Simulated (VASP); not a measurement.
All values below come from LDA (Ceperley-Alder, Perdew-Zunger), VASP's LDA PAW potentials (set 64) (plane waves; VASP).

Gaps are without spin-orbit coupling.

Problem. Order these relaxed crystals by band gap, smallest first: ZnHgS2, R3m (160); MgZnO2, P3m1 (156); ZrO2, Fm-3m (225); MoTe2, P6_3/mmc (194).

Solution. ZnHgS2, R3m (160) (0.36 eV), MoTe2, P6_3/mmc (194) (0.61 eV), MgZnO2, P3m1 (156) (1.84 eV), ZrO2, Fm-3m (225) (3.32 eV)
